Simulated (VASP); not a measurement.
# YS (Pm-3m) in VASP: a series of runs, part 2 of 2

VASP 6.6.1.

## 3. Single point, PBE

This run uses another cell than the first one, of 19.81 Å³/atom.

Input file INCAR:

```
SYSTEM = YS
ALGO = Normal ; EDIFF = 1E-6
ENCUT = 500 ; GGA = PE
GGA_COMPAT = .FALSE. ; ISIF = 2
ISMEAR = -4 ; LASPH = .TRUE.
LCHARG = .FALSE. ; LREAL = .FALSE.
LWAVE = .FALSE. ; NBANDS = 16
NELM = 120 ; PREC = Accurate
SIGMA = 0.1
```

Input file KPOINTS:

```
k-points
0
G
  10 10 10
  0 0 0
```

Input file POSCAR:

```
YS
1.0
    3.4088832752      0.0000000000      0.0000000000
    0.0000000000      3.4088832752      0.0000000000
    0.0000000000      0.0000000000      3.4088832752
Y S
1 1
Direct
    0.0000000000      0.0000000000      0.0000000000
    0.5000000000      0.5000000000      0.5000000000
```

Potentials or basis: VASP PAW PBE potentials, release 64 (Y_sv, S).

Started as:

```
cat potpaw_PBE.64/Y_sv/POTCAR potpaw_PBE.64/S/POTCAR > POTCAR
mpirun -np 1 vasp_std > vasp.out
```

OUTCAR:

```text
SYSTEM = YS
   EDIFF = 1E-6
   ENCUT = 500
   GGA = PE
   ISIF = 2
   ISMEAR = -4
   LASPH = .TRUE.
   LREAL = .FALSE.
   NELM = 120
   PREC = Accurate

 ion  position               nearest neighbor table
   1  0.000  0.000  0.000-   2 2.95   2 2.95   2 2.95   2 2.95   2 2.95   2 2.95   2 2.95   2 2.95

   2  0.500  0.500  0.500-   1 2.95   1 2.95   1 2.95   1 2.95   1 2.95   1 2.95   1 2.95   1 2.95

  LATTYP: Found a simple cubic cell.
 ALAT       =     3.4088832752

  Lattice vectors:

[... 646 lines left out ...]
------------------------ aborting loop because EDIFF is reached ----------------------------------------

  FORCE on cell =-STRESS in cart. coord.  units (eV):
  Direction    XX          YY          ZZ          XY          YZ          ZX
  --------------------------------------------------------------------------------------
  -------------------------------------------------------------------------------------
  Total       -0.0134976     -0.0134976     -0.0134976      0.0000000      0.0000000     -0.0000000
  in kB       -0.5459242     -0.5459242     -0.5459242      0.0000000      0.0000000     -0.0000000
  external PRESSURE =      -0.5459242 kB  Pullay stress =       0.0000000 kB

 VOLUME and BASIS-vectors are now :
 -----------------------------------------------------------------------------
  energy-cutoff  :      500.00
  volume of cell :       39.61
      direct lattice vectors                 reciprocal lattice vectors
     3.408883275  0.000000000  0.000000000     0.293351200  0.000000000  0.000000000
     0.000000000  3.408883275  0.000000000     0.000000000  0.293351200  0.000000000
     0.000000000  0.000000000  3.408883275     0.000000000  0.000000000  0.293351200

 POSITION                                       TOTAL-FORCE (eV/Angst)
 -----------------------------------------------------------------------------------
      0.00000      0.00000      0.00000         0.000000      0.000000      0.000000
      1.70444      1.70444      1.70444         0.000000      0.000000      0.000000
 -----------------------------------------------------------------------------------
    total drift:                               -0.000000      0.000000      0.000000

  FREE ENERGIE OF THE ION-ELECTRON SYSTEM (eV)
  ---------------------------------------------------
  free  energy   TOTEN  =       -13.8114443788 eV

  energy  without entropy=      -13.8114443788  energy(sigma->0) =      -13.81144438
```

stdout:

```text
POSCAR found type information on POSCAR Y S
 POSCAR found :  2 types and       2 ions
 scaLAPACK will be used
 LDA part: xc-table for (Slater+PW92), standard interpolation
 POSCAR, INCAR and KPOINTS ok, starting setup
 FFT: planning ... GRIDC
 FFT: planning ... GRID_SOFT
 FFT: planning ... GRID
 WAVECAR not read
 entering main loop
 -----------------------------------------------------------------------------
|                                                                             |
|           W    W    AA    RRRRR   N    N  II  N    N   GGGG   !!!           |
|           W    W   A  A   R    R  NN   N  II  NN   N  G    G  !!!           |
|           W    W  A    A  R    R  N N  N  II  N N  N  G       !!!           |
|           W WW W  AAAAAA  RRRRR   N  N N  II  N  N N  G  GGG   !            |
|           WW  WW  A    A  R   R   N   NN  II  N   NN  G    G                |
|           W    W  A    A  R    R  N    N  II  N    N   GGGG   !!!           |
|                                                                             |
|     Tetrahedron method does not include variations of the Fermi             |
|     occupations, so forces and stress will be inaccurate. We suggest        |
|     using a different smearing scheme ISMEAR = 1 or 2 for metals in         |
|     relaxations.                                                            |
|                                                                             |
 -----------------------------------------------------------------------------
```

Wall time 36 s (1 thread of Intel Xeon (Emerald Rapids), shared host); peak memory 0.19 GiB.

Results:

| Item | Value |
| --- | --- |
| Free energy | -13.8114 eV |
| Pressure | -0.1 GPa |
| Band gap on the k mesh | zero (an odd number of electrons rules out a gap without spin polarisation) |

Caveat: an odd number of electrons without spin polarisation forces a metal; a magnetic or distorted state may lie lower; tetrahedron occupations give inexact forces and stress in metals.

## 4. Single point, PBE (19.81 Å³/atom)

This run uses another cell than the first one, of 19.81 Å³/atom.

Input file INCAR:

```
SYSTEM = YS
PREC = Accurate
ENCUT = 500
EDIFF = 1E-6
ISMEAR = 0
SIGMA = 0.05
LREAL = .False.
LASPH = .True.
NELM = 120
ALGO = Normal
ISIF = 2
LWAVE = .False.
LCHARG = .False.
GGA = PE
NBANDS = 16
GGA_COMPAT = .False.
```

Input file KPOINTS:

```
regular mesh
0
Gamma
  10 10 10
  0 0 0
```

POSCAR is that of step 3.

Started as:

```
cat potpaw_PBE.64/Y_sv/POTCAR potpaw_PBE.64/S/POTCAR > POTCAR
mpirun -np 1 vasp_std > vasp.out
```

Wall time 27 s (1 thread of Intel Xeon 8481C, shared host); peak memory 0.19 GiB.

The run converged. Its results:

```
Free energy            : -13.8565 eV
Pressure               : -0.2 GPa
Band gap on the k mesh : zero (an odd number of electrons rules out a gap without spin polarisation)
```

Levels at points of the mesh, in eV from the Fermi level:
```tsv
k point	band 7	band 8	band 9	band 10	band 11	band 12
(0.00, 0.00, 0.00)	-2.53	-2.53	-1.50	-1.50	1.88	3.75
(0.50, 0.00, 0.00)	-3.17	-3.17	-0.28	4.15	4.40	4.65
(0.50, 0.50, 0.00)	-5.05	-1.91	-1.18	1.52	1.60	1.60
(0.50, 0.50, 0.50)	-6.12	-6.12	3.85	3.85	3.85	5.82
```

Caveat: an odd number of electrons without spin polarisation forces a metal; a magnetic or distorted state may lie lower.

## 5. The runs side by side

```tsv
cell	smearing	gap on the mesh (eV)	pressure (GPa)
a = 3.345 Å, 2 atoms	gaussian 0.05 eV	none	5.5
a = 3.409 Å, 2 atoms	tetrahedron	none	-0.1
a = 3.409 Å, 2 atoms	gaussian 0.05 eV	none	-0.2
```

Alike in all rows: task single point; level PBE; potentials or basis VASP PAW PBE potentials, release 64 (Y_sv, S); no spin polarisation; k mesh 10 × 10 × 10; cutoff (eV) 500.

Caveats: an odd number of electrons without spin polarisation forces a metal; a magnetic or distorted state may lie lower; the cell stands under pressure (at least some runs); tetrahedron occupations give inexact forces and stress in metals (at least some runs).

Absolute energies hang on the potentials; compare differences alone.
